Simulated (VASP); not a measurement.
# InAs(110): relaxation, ionisation energy and affinity, part 3 of 3

Aim: ionisation energy and electron affinity of InAs(110), from a slab and a bulk run lined up through core potentials.

VASP 6.6.1; PBE; plane waves and PAW (In, As).

So far. Step 4 (Band edges of the bulk): The run ends at a pressure of -0.12 GPa. Step 5 (Surface relaxation): The run ended after 18 ionic steps, 1.228 eV below its first step, once the forces on the free atoms met EDIFFG = -0.03.

## Step 6: Potential and states of the slab

A static run writes the electrostatic potential without exchange and correlation (LVHAR), which is flat in the vacuum and gives the level to count from. The dipole correction cancels the field that unlike faces would set up across the vacuum.

The input, INCAR:

```
SYSTEM = InAs
PREC = Normal
ENCUT = 320
EDIFF = 1E-06
NELM = 120
ISMEAR = 0
SIGMA = 0.03
LREAL = Auto
ALGO = Fast
GGA = PE
NBANDS = 54
LORBIT = 11
LWAVE = .FALSE.
LCHARG = .TRUE.
KPAR = 2
IDIPOL = 3
LDIPOL = .TRUE.
DIPOL = 0.5 0.5 0.5
LVHAR = .TRUE.
LVACPOTAV = .TRUE.
NEDOS = 1500
```

The input, POSCAR:

```
InAs
1.0
    4.3952931561      0.0000000000      0.0000000000
    0.0000000000      6.2158831920      0.0000000000
    0.0000000000      0.0000000000     33.5811726245
In As
9 9
Direct
    0.0000000000      0.0559073169      0.2528407223
    0.5000000000      0.4826202759      0.2998672379
    0.0000000000      0.9910861688      0.3698391603
    0.5000000000      0.4916577817      0.4335916011
    0.0000000000      0.9954628566      0.5000000000
    0.5000000000      0.4916577817      0.5664083989
    0.0000000000      0.9910861688      0.6301608397
    0.5000000000      0.4826202759      0.7001327621
    0.0000000000      0.0559073169      0.7471592777
    0.0000000000      0.7332723952      0.3046419051
    0.5000000000      0.2648694324      0.2301803358
    0.0000000000      0.7420764103      0.4349262731
    0.5000000000      0.2431654888      0.3676804455
    0.0000000000      0.7420764103      0.5650737269
    0.5000000000      0.2452266032      0.5000000000
    0.0000000000      0.7332723952      0.6953580949
    0.5000000000      0.2431654888      0.6323195545
    0.5000000000      0.2648694324      0.7698196642
```

The input, KPOINTS:

```
Automatic mesh
0
Gamma
6 4 1
0 0 0
```

The input, KPOINTS_OPT:

```
Line mode
14
Line-mode
Reciprocal
  0.00000000   0.00000000   0.00000000 GAMMA
  0.50000000   0.00000000   0.00000000 X

  0.50000000   0.00000000   0.00000000 X
  0.50000000   0.50000000   0.00000000 S

  0.50000000   0.50000000   0.00000000 S
  0.00000000   0.50000000   0.00000000 Y

  0.00000000   0.50000000   0.00000000 Y
  0.00000000   0.00000000   0.00000000 GAMMA

  0.00000000   0.00000000   0.00000000 GAMMA
  0.50000000   0.50000000   0.00000000 S
```

Potentials, in the order of the species: In and As (PBE family, release 64).

Launch:

```bash
mpirun -np 4 vasp_std
```

Output:

```text
[banner, memory and clock lines left out]
running    4 mpi-ranks, on    1 nodes
 distrk:  each k-point on    2 cores,    2 groups
 distr:  one band on    1 cores,    2 groups

 POSCAR found type information on POSCAR InAs
 POSCAR found :  2 types and      18 ions
 LDA part: xc-table for (Slater+PW92), standard interpolation
 POSCAR, INCAR and KPOINTS ok, starting setup
 FFT: planning ... GRIDC
 FFT: planning ... GRID_SOFT
 FFT: planning ... GRID
 WAVECAR not read
 entering main loop
       N       E                     dE             d eps       ncg     rms          rms(c)
DAV:   1     0.304721127448E+03    0.30472E+03   -0.17206E+04  1304   0.662E+02
DAV:   2    -0.304282844821E+02   -0.33515E+03   -0.32422E+03  1726   0.140E+02
DAV:   3    -0.687580080255E+02   -0.38330E+02   -0.37877E+02  1592   0.498E+01
DAV:   4    -0.703726456650E+02   -0.16146E+01   -0.16093E+01  1656   0.117E+01
DAV:   5    -0.704294798635E+02   -0.56834E-01   -0.56811E-01  1644   0.211E+00    0.127E+01
RMM:   6    -0.681044716128E+02    0.23250E+01   -0.30183E+00  1316   0.355E+00    0.710E+00
RMM:   7    -0.677921559042E+02    0.31232E+00   -0.38240E+00  1441   0.383E+00    0.168E+00
RMM:   8    -0.677201548539E+02    0.72001E-01   -0.50870E-01  1395   0.194E+00    0.378E-01
RMM:   9    -0.677186644313E+02    0.14904E-02   -0.41445E-02  1665   0.664E-01    0.307E-01
RMM:  10    -0.677183804248E+02    0.28401E-03   -0.11208E-02  1753   0.283E-01    0.263E-01
RMM:  11    -0.677201290525E+02   -0.17486E-02   -0.54964E-03  1516   0.209E-01    0.330E-01
RMM:  12    -0.677192187443E+02    0.91031E-03   -0.18719E-03  1618   0.110E-01    0.787E-02
RMM:  13    -0.677195147905E+02   -0.29605E-03   -0.16053E-03  1629   0.833E-02    0.278E-02
RMM:  14    -0.677196862543E+02   -0.17146E-03   -0.28765E-04  1651   0.420E-02    0.281E-02
RMM:  15    -0.677197413724E+02   -0.55118E-04   -0.49386E-05  1721   0.190E-02    0.283E-02
RMM:  16    -0.677198334818E+02   -0.92109E-04   -0.16247E-04  1614   0.272E-02    0.987E-03
RMM:  17    -0.677198478417E+02   -0.14360E-04   -0.13165E-05  1549   0.106E-02    0.626E-03
RMM:  18    -0.677198746438E+02   -0.26802E-04   -0.10103E-05  1543   0.658E-03    0.394E-03
RMM:  19    -0.677198829711E+02   -0.83272E-05   -0.23659E-06  1227   0.297E-03    0.283E-03
RMM:  20    -0.677198986867E+02   -0.15716E-04   -0.14776E-06  1228   0.209E-03    0.145E-03
RMM:  21    -0.677199070791E+02   -0.83924E-05   -0.70087E-07  1054   0.165E-03    0.157E-03
RMM:  22    -0.677199175012E+02   -0.10422E-04   -0.59885E-07  1092   0.160E-03    0.480E-04
RMM:  23    -0.677199205357E+02   -0.30344E-05   -0.89693E-08   617   0.731E-04    0.504E-04
RMM:  24    -0.677199218483E+02   -0.13126E-05   -0.56169E-08   571   0.680E-04    0.205E-04
RMM:  25    -0.677199220356E+02   -0.18738E-06   -0.14062E-08   432   0.619E-04
|                                                                             |
|           W    W    AA    RRRRR   N    N  II  N    N   GGGG   !!!           |
|           W    W   A  A   R    R  NN   N  II  NN   N  G    G  !!!           |
|           W    W  A    A  R    R  N N  N  II  N N  N  G       !!!           |
|           W WW W  AAAAAA  RRRRR   N  N N  II  N  N N  G  GGG   !            |
|           WW  WW  A    A  R   R   N   NN  II  N   NN  G    G                |
|           W    W  A    A  R    R  N    N  II  N    N   GGGG   !!!           |
|                                                                             |
|     Did not find any points to average over, which means that no vacuum     |
|     field-free region was found. Please increase the size of  your cell     |
|     in the dimension of the dipole correction to obtain accurate            |
|     workfunction values.                                                    |
|                                                                             |

   1 F= -.67719922E+02 E0= -.67719922E+02  d E =-.126582E-10
 Start KPOINTS_OPT (optional k-point list driver)
k-point batch [1-12\70]
       N       E                     dE             ncg
DAV:   1     0.161008919171E+03   -0.60802E+04     1296
DAV:   2    -0.375990772960E+04   -0.39209E+04     1708
DAV:   3    -0.422007174216E+04   -0.46016E+03     1576
DAV:   4    -0.423929053974E+04   -0.19219E+02     1650
DAV:   5    -0.423995540076E+04   -0.66486E+00     1680
DAV:   6    -0.423998318472E+04   -0.27784E-01     1794
DAV:   7    -0.423998410902E+04   -0.92430E-03     1680
DAV:   8    -0.423998415520E+04   -0.46175E-04     1714
DAV:   9    -0.423998415762E+04   -0.24262E-05     1392
DAV:  10    -0.423998415778E+04   -0.16154E-06     1056
[...]
k-point batch [61-70\70]
       N       E                     dE             ncg
DAV:   1     0.213917149246E+03   -0.10868E+05     1080
DAV:   2    -0.299300884436E+04   -0.32069E+04     1450
DAV:   3    -0.334740083992E+04   -0.35439E+03     1320
DAV:   4    -0.336143274447E+04   -0.14032E+02     1424
DAV:   5    -0.336188808330E+04   -0.45534E+00     1392
DAV:   6    -0.336190970498E+04   -0.21622E-01     1480
DAV:   7    -0.336191064908E+04   -0.94410E-03     1392
DAV:   8    -0.336191070203E+04   -0.52953E-04     1424
DAV:   9    -0.336191070502E+04   -0.29911E-05     1280
DAV:  10    -0.336191070520E+04   -0.17542E-06      936
```

It took 6.1 min on 4 MPI ranks of AMD EPYC 7R43, shared host; peak memory 1.3 GiB.

From OUTCAR (step 6):

```text
   NELECT =      72.0000    total number of electrons

 E-fermi :  -0.3216

 k-point     1 :       0.0000    0.0000    0.0000
  band No.  band energies     occupation
    ...
     32      -0.7122      2.00000
     33      -0.6842      2.00000
     34      -0.6534      2.00000
     35      -0.5366      2.00000
     36      -0.4508      2.00000
     37      -0.1925      0.00000
     38       0.5467      0.00000
     39       1.0145      0.00000
     40       1.2685      0.00000
     41       1.3223      0.00000
    ...

  Total       -2.3737262     -1.3926616     -0.7417057      0.0000000      0.0000000      0.0000000
  in kB       -4.1452874     -2.4320340     -1.2952560      0.0000000      0.0000000      0.0000000
  external PRESSURE =      -2.6241925 kB  Pullay stress =       0.0000000 kB

 POSITION                                       TOTAL-FORCE (eV/Angst)
 -----------------------------------------------------------------------------------
      0.00000      0.34751      8.49069        -0.000000      0.007572      0.007101
      2.19765      2.99991     10.06989        -0.000000     -0.003133     -0.004516
      0.00000      6.16048     12.41963        -0.000000     -0.001740     -0.000197
      2.19765      3.05609     14.56051        -0.000000     -0.012851      0.023253
      0.00000      6.18768     16.79059        -0.000000     -0.013178      0.000000
      2.19765      3.05609     19.02066        -0.000000     -0.012851     -0.023253
      0.00000      6.16048     21.16154        -0.000000     -0.001740      0.000197
      2.19765      2.99991     23.51128        -0.000000     -0.003133      0.004516
      0.00000      0.34751     25.09048        -0.000000      0.007572     -0.007101
      0.00000      4.55794     10.23023         0.000000      0.012752     -0.000081
      2.19765      1.64640      7.72973         0.000000      0.009933      0.022850
      0.00000      4.61266     14.60533        -0.000000     -0.011842      0.000083
      2.19765      1.51149     12.34714         0.000000      0.000001      0.016355
      0.00000      4.61266     18.97584        -0.000000     -0.011842     -0.000083
      2.19765      1.52430     16.79059        -0.000000      0.011793      0.000000
      0.00000      4.55794     23.35094        -0.000000      0.012752      0.000081
      2.19765      1.51149     21.23403         0.000000      0.000001     -0.016355
      2.19765      1.64640     25.85145         0.000000      0.009933     -0.022850
 -----------------------------------------------------------------------------------
    total drift:                                0.000000     -0.043968      0.000011

  FREE ENERGIE OF THE ION-ELECTRON SYSTEM (eV)
  ---------------------------------------------------
  free  energy   TOTEN  =       -67.7199220356 eV

  energy  without entropy=      -67.7199220356  energy(sigma->0) =      -67.71992204

 vacuum level on the upper side and lower side of the slab         4.396         4.396

[... 9 parts as in an earlier step ...]

[... 9 further parts left out ...]
```

This step gave:

```yaml
electronic_cycles: 25
fermi_energy: -0.3216 eV
least_gap_on_mesh_and_path: 0.2583 eV
least_direct_gap_on_mesh_and_path: 0.2583 eV
vacuum_levels: 4.396, 4.396 eV
ionisation_potentials_of_the_upper_and_lower_face: 4.847, 4.847 eV
electron_affinities_of_the_upper_and_lower_face: 4.588, 4.588 eV
```

The electronic bands at the labelled points (eV, zero at the valence-band top; v1 is the highest filled band, c1 the lowest empty one):

| point | v4 | v3 | v2 | v1 | c1 | c2 | c3 | c4 |
| --- | --- | --- | --- | --- | --- | --- | --- | --- |
| Γ | -0.23 | -0.20 | -0.09 | 0.00 | 0.26 | 1.00 | 1.47 | 1.72 |
| 0.54 of the way | -1.07 | -0.94 | -0.73 | -0.42 | 1.69 | 1.84 | 1.84 | 2.13 |
| X | -1.33 | -1.08 | -0.94 | -0.80 | 1.12 | 1.17 | 1.95 | 2.01 |
| 0.54 of the way | -1.11 | -1.08 | -0.83 | -0.74 | 1.32 | 1.44 | 1.85 | 1.98 |
| S | -1.04 | -0.95 | -0.70 | -0.65 | 0.86 | 1.30 | 1.39 | 2.18 |
| 0.46 of the way | -0.90 | -0.86 | -0.65 | -0.63 | 1.79 | 1.86 | 1.96 | 2.14 |
| Y | -0.84 | -0.81 | -0.72 | -0.70 | 0.91 | 1.00 | 1.25 | 1.35 |
| 0.46 of the way | -0.48 | -0.48 | -0.42 | -0.42 | 1.11 | 1.14 | 1.36 | 1.38 |
| Γ | -0.23 | -0.20 | -0.09 | 0.00 | 0.26 | 1.00 | 1.47 | 1.72 |
| 0.46 of the way | -0.83 | -0.74 | -0.47 | -0.42 | 1.35 | 1.86 | 1.96 | 2.08 |
| S | -1.04 | -0.95 | -0.70 | -0.65 | 0.86 | 1.30 | 1.39 | 2.18 |

Of the projections kept (In, As), the largest for each band there; the rest of the weight can lie on other orbitals:

| point | v4 | v3 | v2 | v1 | c1 | c2 | c3 | c4 |
| --- | --- | --- | --- | --- | --- | --- | --- | --- |
| Γ | As 0.68 | As 0.60 | As 0.64 | As 0.66 | As 0.54 | As 0.54 | In 0.52 | In 0.75 |
| X | As 0.54 | As 0.54 | As 0.61 | As 0.61 | In 0.85 | In 0.86 | In 0.66 | In 0.79 |
| S | As 0.55 | As 0.56 | As 0.61 | As 0.64 | In 0.74 | In 0.61 | In 0.70 | In 0.55 |
| Y | As 0.55 | As 0.55 | As 0.58 | As 0.59 | In 0.71 | In 0.66 | In 0.71 | In 0.56 |
| Γ | As 0.68 | As 0.60 | As 0.64 | As 0.66 | As 0.54 | As 0.54 | In 0.52 | In 0.75 |
| S | As 0.55 | As 0.56 | As 0.61 | As 0.64 | In 0.74 | In 0.61 | In 0.70 | In 0.55 |

The planar average of the electrostatic potential oscillates, so the rows of the table below give means over windows of 2.24 Å about each position, cut where the curve ends. Its maxima inside the range that stand out by 2 % of the span (Å: eV): 9.0: -1.66, 11.3: 1.10, 13.4: 0.603, 15.7: 0.850, 17.9: 0.850, 20.1: 0.603, 22.3: 1.10, 24.6: -1.66. Its minima: 8.1: -4.35, 10.1: -5.86, 12.4: -5.50, 14.6: -5.54, 16.8: -5.51, 19.0: -5.54, 21.2: -5.50, 23.5: -5.86, 25.5: -4.35.

Zero at the Fermi level. Table of planar average of the electrostatic potential by height; means over each step:

height (Å), planar average of the electrostatic potential (eV) and a bar from the least value:
```
     1.12       4.72 ##############################
     3.36       4.72 ##############################
     5.60       4.51 #############################
     7.84      -1.64 ######
    10.08      -3.34 
    12.32      -2.58 ###
    14.56      -2.66 ###
    16.80      -2.61 ###
    19.04      -2.66 ###
    21.28      -2.58 ###
    23.52      -3.36 
    25.76      -1.60 #######
    28.00       4.52 #############################
    30.24       4.72 ##############################
    32.48       4.72 ##############################
```

Density of states in the PAW spheres, an atom over height of the layer and energy from the Fermi level.

Ten even steps from '_' (0.00 states/eV) to '@' (0.99 states/eV), each cell a mean:
```
____________________________
____________________________
......::::..........::......
##++::====::::::::--==::++##
%%==++++++++++++++++++++==%%
**==##++++++++**++++++##==**
--==++++++++++++++++++++==--
::--====++**++++++++====--::
..--------========--------..
____..__............__..____
__....________________....__
..::..________________..::..
..==......::::::::......==..
..++--....--......::..--++..
::@@@@--::%%**++**++--@@@@::
..==##::::@@********::##==..
____________________________
____________________________
____________________________
____________________________
____________________________
____________________________
```
Columns: height of the layer (Å) from 7.7 to 25.9 (not evenly spaced); rows upwards: energy from the Fermi level (eV) from -7.9 to 0.5.

Valence density in the cb plane at fractional x = 0.000, with atoms of In and As within 0.2 Å of it. It is the smooth field of the valence electrons, not physical close to the nuclei.

Ten even steps from '0' (-0.16 e/Å³) to '9' (0.59 e/Å³), each cell a mean:
```
22222222222222222222333334554444321234444444
22222222222222222222233446777765433346678765
22222222222222222222223346999986543457998996
22222222222222222222222347962797433347952697
22222222222222222222222246940596432346950596
22222222222222222222222235886885322235887885
22222222222222222222222224689863222223588753
22222222222222222222222223455533222223345432
22222222222222222222222222333322222222233322
22222222222222222222222222222222222222222222
22222222222222222222222222222222222222222222
22222222222222222222222222222222222222222222
22222222222222222222233333222222223222222222
22222222222222222222334333322222333332222222
22222222222222222222343233322223333333222223
22222222222222222222332123332233432333222233
22222222222222222222333123433334321234333334
```
Columns run along c (16.0 Å, from fractional 0.00 to 0.48 of the cell), rows up along b (6.2 Å). Atoms in or near the plane, at fractional coordinates: In at (0.25, 0.06), In at (0.37, 0.99), As at (0.30, 0.73), As at (0.43, 0.74).

Electrostatic potential energy in the cb plane at fractional x = 0.000, with atoms of In and As within 0.2 Å of it. With pseudopotentials it is smooth inside the atoms' cores, unlike the true potential.

Ten even steps from '0' (-36 eV) to '9' (4 eV), each cell a mean:
```
99999999999999999999742124788986200026888886
99999999999999999999875456776787421247865687
99999999999999999999998888510168654578500158
99999999999999999999999997202028888887103027
99999999999999999999999997115027999997114017
99999999999999999999999998300048999998400048
99999999999999999999999998743479999999754589
99999999999999999999999999988899999999988899
99999999999999999999999999999999999999999999
99999999999999999999999999999999999999999999
99999999999999999999999999999999999999999999
99999999999999999999999999999999999999999999
99999999999999999999987778999999999999999999
99999999999999999999864335799999877789999999
99999999999999999999741013689998643468999998
99999999999999999998620002589996311147999996
99999999999999999998630002589985200026999986
```
Columns run along c (16.0 Å, from fractional 0.00 to 0.48 of the cell; values clipped at the 3rd and 97th percentile), rows up along b (6.2 Å). Atoms in or near the plane, at fractional coordinates: In at (0.25, 0.06), In at (0.37, 0.99), As at (0.30, 0.73), As at (0.43, 0.74).

The map of layer states is cut here 0.5 eV above the Fermi level, so it leaves out the states above that.

The vacuum level lies 4.85 eV above the highest filled level at the upper face; both faces agree, as the slab has next to no dipole.

The program found no field-free point at its default tolerance, but its printed level agrees with the flat part of the planar average.

## Step 7: Lining up bulk and slab

This step: band edges against the vacuum, PBE; plane waves and PAW (VASP 6.6.1).

No new run; the numbers come from the runs before.

This step gave:

```yaml
ionisation_energy: 4.820 eV
offset_spread: 0.01420 eV
bulk_gap: 0 eV
slab_gap: 0.2583 eV
buckling: 0.7610 Å
tilt: 30.36 degree
surface_energy_relaxed: 0.4594 J/m²
```

The averaged core potentials of the four middle atoms lie -3.040 eV from those of the bulk run. The Fermi level of the gapless bulk (2.616 eV), moved by that offset, is taken from the upper vacuum level (4.396 eV).

## Step 8: Outcome

| Item | Value |
| --- | --- |
| ionisation energy | 4.82 eV |
| buckling | 0.761 Å |
| surface energy, relaxed | 0.459 J/m² |

What this shows: The bulk Fermi level lies 4.82 eV below the vacuum of InAs(110); the bulk gap is closed at this level, so no affinity is given. The top layer buckles by 0.76 Å, a tilt of 30°, with As outermost, as the anion takes the dangling-bond electrons and the cation flattens towards sp². The surface costs 0.46 J/m². The offsets of the four middle atoms spread by 0.01 eV; a shift common to all four would not show in it. One thickness was run. Semilocal band edges put the valence top too high and the gap too small. Spin-orbit coupling, left out here, would raise the valence top further.

[Lines on the potential files, build, host, timing and source positions are cut from VASP's logs without a mark.]

[Logs are printed without paths, hosts, clocks, repeated set-up lines and the standing remarks that a program may print on its own settings, such as how far it seeks lower states.]

[Hosts, paths, dates, database ids (printed as entryN), source tags and the programs' standing remarks are cut or masked in the printed files.]

[Runs that stopped without an error message from VASP are left out.]

[In band tables of VASP the shares of atoms and orbitals are scaled to a sum of 1 inside the atoms' spheres.]
